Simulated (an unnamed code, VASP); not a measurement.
# Cross-check of SnS2 (1T-SnS2 monolayer) between VASP and the unnamed code, part 2 of 2

One calculation is typed for both programs; each brings its own data sets. How far apart do they land? Of the first pair: The structure shown is the start of the unnamed-code relaxation below; VASP solves that cell, so the two are compared at the walk's first step.

VASP 6.6.1 and the unnamed code.

So far: The starting structure; the unnamed code: relaxation, PBE with D3(BJ); VASP: single point, PBE with D3(BJ), start cell, pair 1.

## 3. VASP: single point, PBE with D3(BJ), start cell, pair 1 (continued)

Level of this step: PBE with D3(BJ); plane waves and PAW (S, Sn_d) (VASP).

Numbers of over 12 decimals in the logs are rounded to 6 here.

From OUTCAR (step 3):

```text
ion  position               nearest neighbor table
   1  0.667  0.333  0.474-   3 2.32   3 2.32   3 2.32
   2  0.333  0.667  0.526-   3 2.32   3 2.32   3 2.32
   3  0.000  0.000  0.500-   1 2.32   1 2.32   1 2.32   2 2.32   2 2.32   2 2.32

  LATTYP: Found a hexagonal cell.
 ALAT       =     3.7000000000
 C/A-ratio  =     9.3554505405

 Subroutine GETGRP returns: Found 12 space group operations
 (whereof 12 operations were pure point group operations)

The static configuration has the point symmetry D_3d.

 Found     19 irreducible k-points:

   k-points           NKPTS =     19   k-points in BZ     NKDIM =     19   number of bands    NBANDS=     19

   dimension x,y,z NGX =    24 NGY =   24 NGZ =  240
   dimension x,y,z NGXF=    48 NGYF=   48 NGZF=  480

   ENCUT  =  400.0 eV  29.40 Ry    5.42 a.u.   6.03  6.03 56.45*2*pi/ulx,y,z

   NELECT =      26.0000    total number of electrons

 k-points in reciprocal lattice and weights: Automatic mesh
   0.00000000  0.00000000  0.00000000       0.007
   0.08333333  0.00000000  0.00000000       0.042
   0.16666667  0.00000000  0.00000000       0.042
   0.25000000  0.00000000  0.00000000       0.042
   0.33333333  0.00000000  0.00000000       0.042
   0.41666667  0.00000000  0.00000000       0.042
   0.50000000  0.00000000  0.00000000       0.021
   0.08333333  0.08333333  0.00000000       0.042
   0.16666667  0.08333333  0.00000000       0.083
[...]
0.33333333  0.25000000  0.00000000       0.083
   0.33333333  0.33333333  0.00000000       0.014

 dipolmoment           0.000000      0.000000      0.000003 electrons x Angstroem

 average (electrostatic) potential at core
       1 -94.9812       2 -94.9811       3-110.9595

 E-fermi :  -3.2205

 k-point     1 :       0.0000    0.0000    0.0000
  band No.  band energies     occupation
    ...
      9      -6.7630      2.00000
     10      -6.7630      2.00000
     11      -6.4275      2.00000
     12      -6.4275      2.00000
     13      -5.4738      2.00000
     14      -2.4216      0.00000
     15      -0.5581      0.00000
     16       0.4948      0.00000
     17       0.4948      0.00000
     18       1.3609      0.00000
    ...

 k-point     2 :       0.0833    0.0000    0.0000
  band No.  band energies     occupation
    ...
      9      -7.4299      2.00000
     10      -7.4072      2.00000
     11      -6.3716      2.00000
     12      -5.8372      2.00000
     13      -4.9633      2.00000
     14      -1.9589      0.00000
     15      -0.4732      0.00000
     16       0.3369      0.00000
     17       0.6547      0.00000
     18       1.3587      0.00000
    ...

 k-point     3 :       0.1667    0.0000    0.0000
  band No.  band energies     occupation
    ...
      9      -8.1544      2.00000
     10      -7.8030      2.00000
     11      -6.4745      2.00000
     12      -5.2573      2.00000
     13      -4.4724      2.00000
     14      -1.3864      0.00000
     15      -0.3376      0.00000
     16       0.7362      0.00000
     17       1.1543      0.00000
     18       1.4471      0.00000
    ...

 Edisp (eV)   -0.75003

  Total      18.18505    18.18505    11.11044     0.00000     0.00000     0.00000
  in kB      70.99448    70.99448    43.37518     0.00000     0.00000     0.00000
  external pressure =       61.79 kB  Pullay stress =        0.00 kB

  energy-cutoff  :      400.00
  volume of cell :      410.39
      direct lattice vectors                 reciprocal lattice vectors
     3.700000000  0.000000000  0.000000000     0.270270270  0.156040613  0.000000000
    -1.850000000  3.204294000  0.000000000     0.000000000  0.312081226  0.000000000
     0.000000000  0.000000000 34.615167000     0.000000000  0.000000000  0.028889071

 POSITION                                       TOTAL-FORCE (eV/Angst)
 -----------------------------------------------------------------------------------
      1.85000      1.06810     16.40000        -0.000000      0.000000     -6.137507
     -0.00000      2.13620     18.21517         0.000000     -0.000000      6.137507
      0.00000      0.00000     17.30758         0.000000      0.000000      0.000000
 -----------------------------------------------------------------------------------
    total drift:                                0.000000      0.000000      0.000611

  FREE ENERGIE OF THE ION-ELECTRON SYSTEM (eV)
  ---------------------------------------------------
  free  energy   TOTEN  =       -10.3499242087 eV

  energy  without entropy=      -10.3499242056  energy(sigma->0) =      -10.34992421

 vacuum level on the upper side and lower side of the slab         1.813         1.813

 total charge
# of ion       s       p       d       tot
------------------------------------------
    1        1.360   2.537   0.000   3.897
    2        1.360   2.537   0.000   3.897
    3        1.025   1.409  10.378  12.812
--------------------------------------------------
tot          3.745   6.483  10.378  20.607

[... 3 further parts left out ...]
```

## 4. Comparison

Known differences besides the potentials themselves: the unnamed code cuts the interaction across the vacuum, VASP repeats the sheet with a dipole correction (LDIPOL); the cutoff is 420 eV in the unnamed code and 400 eV in VASP. Total energies have different zeros and are not compared.

Forces (eV/Å; atoms numbered as in POSCAR):

| atom | unnamed code x, y, z | VASP x, y, z |
| --- | --- | --- |
| S1 | 0.000, 0.000, -6.160 | 0.000, 0.000, -6.138 |
| S2 | 0.000, 0.000, 6.160 | 0.000, 0.000, 6.138 |
| Sn3 | 0.000, 0.000, 0.000 | 0.000, 0.000, 0.000 |

The forces differ by 10 meV/Å r.m.s., which is 0.4 % of the r.m.s. force of 2.893 eV/Å (both taken over all components). Where the cell holds vacuum, a pressure given here is an average over it and none of the material.

## 5. The unnamed code: relaxation, PBE with D3(BJ)

This run makes the geometry at which the two programs are then compared.

The structure compared here is the end of the unnamed-code relaxation.

This is the run of step 2 again, met here at its other cell.

## 6. VASP: single point, PBE with D3(BJ), relaxed cell, pair 2

The same cell, functional, mesh and smearing now go to VASP, with its own data sets.

Contents of INCAR:

```
SYSTEM = SnS2
PREC = Accurate
ENCUT = 400
EDIFF = 1E-06
NELM = 120
ISMEAR = -1
SIGMA = 0.05
LREAL = .FALSE.
ALGO = Normal
GGA = PE
IVDW = 12
NBANDS = 19
LORBIT = 11
LWAVE = .FALSE.
LCHARG = .FALSE.
ISIF = 2
LDIPOL = .TRUE.
IDIPOL = 3
DIPOL = 0.5 0.5 0.5
LVHAR = .TRUE.
LASPH = .TRUE.
GGA_COMPAT = .FALSE.
EFERMI = MIDGAP
NELMDL = -8
```

Contents of POSCAR:

```
SnS2
1.0
    3.6657055726      0.0000000000      0.0000000000
   -1.8328527863      3.1745941487      0.0000000000
    0.0000000000      0.0000000000     34.6151668408
S Sn
2 1
Direct
    0.6666666667      0.3333333333      0.4571349628
    0.3333333333      0.6666666667      0.5428650372
    0.0000000000      0.0000000000      0.5000000000
```

Contents of KPOINTS:

```
Automatic mesh
0
Gamma
12 12 1
0 0 0
```

Potentials, in the order of the species: S and Sn_d (PBE family, release 64).

Launch:

```
mpirun -np 1 vasp_std
```

What it wrote:

```text
[... set-up lines as in an earlier step ...]
 entering main loop
       N       E                     dE             d eps       ncg     rms          rms(c)
DAV:   1     0.170401052225E+03    0.17040E+03   -0.93909E+03   874   0.829E+02
DAV:   2     0.832961338288E+01   -0.16207E+03   -0.15686E+03   971   0.211E+02
DAV:   3    -0.131446467271E+02   -0.21474E+02   -0.21364E+02   925   0.879E+01
DAV:   4    -0.137172432643E+02   -0.57260E+00   -0.57182E+00  1085   0.175E+01
[...]
DAV:  22    -0.132072096683E+02   -0.49919E-05   -0.50217E-08   766   0.839E-04    0.893E-04
DAV:  23    -0.132072117315E+02   -0.20632E-05   -0.18690E-08   756   0.524E-04    0.670E-04
DAV:  24    -0.132072126487E+02   -0.91716E-06   -0.12652E-08   749   0.480E-04
   1 F= -.13902547E+02 E0= -.13902547E+02  d E =-.230013E-07
```

Hardware: 1 MPI rank of AMD EPYC 9R14 (Zen 4), shared host.

Parts of OUTCAR (step 6):

```text
 Edisp (eV)   -0.69533

  Total      -0.07999    -0.07999    -0.04567     0.00000    -0.00000    -0.00000
  in kB      -0.31813    -0.31813    -0.18165     0.00000    -0.00000    -0.00000
  external pressure =       -0.27 kB  Pullay stress =        0.00 kB

 POSITION                                       TOTAL-FORCE (eV/Angst)
 -----------------------------------------------------------------------------------
      1.83285      1.05820     15.82380         0.000000      0.000000      0.005844
     -0.00000      2.11640     18.79136        -0.000000     -0.000000     -0.005844
      0.00000      0.00000     17.30758         0.000000      0.000000      0.000000
 -----------------------------------------------------------------------------------
    total drift:                               -0.000000     -0.000000      0.000000

  FREE ENERGIE OF THE ION-ELECTRON SYSTEM (eV)
  ---------------------------------------------------
  free  energy   TOTEN  =       -13.9025473188 eV

  energy  without entropy=      -13.9025472958  energy(sigma->0) =      -13.90254731

[... 1 part as in an earlier step ...]

[... 2 further parts left out ...]
[key lines of the parts left out:]
E-fermi :  -4.0330
```

## 7. Side by side

Both answers:

| quantity | unnamed code | VASP | difference |
| --- | --- | --- | --- |
| gap on the k mesh (eV) | 1.576 | 1.575 | +0.001 |

The largest component of a force difference here is 5 meV/Å. A gap on the mesh is an upper bound, since the band edges may lie between its points. Where the cell holds vacuum, a pressure given here is an average over it and none of the material.

## 8. Outcome

```json
{
  "r.m.s. force difference (single point, PBE with D3(BJ), start cell, pair 1)": "0.36 % of the r.m.s. force",
  "difference in gap on the k mesh (single point, PBE with D3(BJ), relaxed cell, pair 2)": "9.0e-4 eV"
}
```

In words: The r.m.s. force difference is 0.36 % of the r.m.s. force (single point, PBE with D3(BJ), start cell, pair 1), within the 3 % picked in this series as the mark of a large difference. How closely two codes agree says nothing of how well the functional describes the real material.

[Lines on the potential files, build, host, timing and source positions are cut from VASP's logs without a mark.]

[Logs are printed without paths, hosts, clocks, repeated set-up lines and the standing remarks that a program may print on its own settings, such as how far it seeks lower states.]

[Hosts, paths, dates, database ids (printed as entryN), source tags and the programs' standing remarks are cut or masked in the printed files.]

[VASP runs that did not converge can be left out without a line of their own.]
